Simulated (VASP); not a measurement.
# Settings for SiH₃I: self-consistent run

SiH₃I, molecule in box, 5 atoms in the cell. RPBE; PAW potentials Si, I, H (PBE set). VASP 6.6.1.

Wanted: levels at the zone centre within 0.003 eV.

What the run is for: levels.

Levels at the zone centre: counted from the valence top at that point.

POSCAR:
```
SiH3I
1.0
   13.0000000000      0.0000000000      0.0000000000
    0.0000000000     12.0000000000      0.0000000000
    0.0000000000      0.0000000000     12.0000000000
Si I H
1 1 3
Direct
    0.4589038500      0.4857041700      0.5032458300
    0.6183884600      0.4029875000      0.5711708300
    0.3836115400      0.4873458300      0.5958458300
    0.4200038500      0.4169541700      0.4098208300
    0.4811423100      0.6005125000      0.4649125000
```

The series start from Plane-wave cutoff (eV): 320; Bands in all (NBANDS): 20; Projection operators (LREAL): Auto, ROPT -0.00025; Density mixing: defaults; Support grid and gradient cutoff: ADDGRID=False GGA_COMPAT=False. Each series keeps the choices made before it, and each single choice may use up half of a tolerance.

## Plane-wave cutoff (eV)

| Plane-wave cutoff (eV) | Levels at the zone centre, largest deviation (eV) | SCF iterations | Time (s) |
|---|---|---|---|
| 250 | 0.0106 | 26 | 46 |
| 290 | 0.0048 | 26 | 63 |
| 320 | 0.0026 | 26 | 62 |
| 380 | 0.0009 | 26 | 94 |
| 450 | 0.0001 | 27 | 132 |
| 560 (reference) | 0.0000 | 27 | 188 |

Chosen: 380, the loosest value from which every tighter one stays within half of the tolerance.

## Bands in all (NBANDS)

| Bands in all (NBANDS) | Levels at the zone centre, largest deviation (eV) | SCF iterations |
|---|---|---|
| 8 | 0.0000 | 26 |
| 9 | 0.0001 | 26 |
| 11 | 0.0000 | 26 |
| 13 | 0.0000 | 26 |
| 20 | 0.0000 | 26 |
| 33 (reference) | 0.0000 | 26 |

Chosen: 8.

## Projection operators (LREAL)

| Projection operators (LREAL) | Levels at the zone centre, largest deviation (eV) | SCF iterations | Time (s) |
|---|---|---|---|
| Auto, ROPT -0.005 | 0.0009 | 26 | 84 |
| Auto, ROPT -0.002 | 0.0010 | 26 | 76 |
| Auto, ROPT -0.001 | 0.0004 | 26 | 79 |
| Auto, ROPT -0.0005 | 0.0001 | 26 | 76 |
| Auto, ROPT -0.00025 | 0.0001 | 26 | 84 |
| Auto, ROPT -0.0001 | 0.0001 | 26 | 82 |
| False (reference) | 0.0000 | 26 | 85 |

Chosen: Auto, ROPT -0.005.

## All choices together

| Input | Levels at the zone centre, largest deviation (eV) | Time (s) |
|---|---|---|
| the program's defaults (naive) | 0.0190 | 11 |
| chosen settings | 0.0004 | 84 |
| reference settings throughout | 0.0000 | 199 |

The tolerance is met.

Values of the reference run: Levels at the zone centre: -0.0002, 0, 4.94 eV from the valence top at Gamma.

## The input

INCAR:
```
GGA      = RP             # functional
ISMEAR   = 0              # smearing method
SIGMA    = 0.03           # smearing width, eV
LWAVE    = F              # write WAVECAR
LCHARG   = F              # write CHGCAR
ISIF     = 0              # what is computed and relaxed
PREC     = Accurate       # precision mode
LASPH    = T              # aspherical terms in the spheres
LREAL    = Auto         
ALGO     = Normal         # electronic algorithm
EDIFF    = 1E-6           # SCF threshold, eV
NELM     = 120            # most SCF steps
GGA_COMPAT= F            
ENCUT    = 380            # plane-wave cutoff, eV
EFERMI   = MIDGAP       
NELMDL   = -8           
NBANDS   = 8              # bands
ROPT     = -0.005 -0.005 -0.005
ADDGRID  = F             
```

KPOINTS:
```
k-points
0
Gamma
  1 1 1
```

Commands:
```
cat potpaw_PBE.64/Si/POTCAR potpaw_PBE.64/I/POTCAR potpaw_PBE.64/H/POTCAR > POTCAR
mpirun -np 1 vasp_gam > vasp.out
```

The chosen input took VASP 6.6.1 84 s on 1 core (Intel Xeon Platinum 8488C (Sapphire Rapids)), a shared host.

## An input that fails: mixing far too strong

The electronic loop stops at its limit of 85 steps.

Changes against the starting input:
```
- NELM = 120
+ NELM = 85
+ IMIX = 1
+ AMIX = 2.0
+ BMIX = 0.0001
```
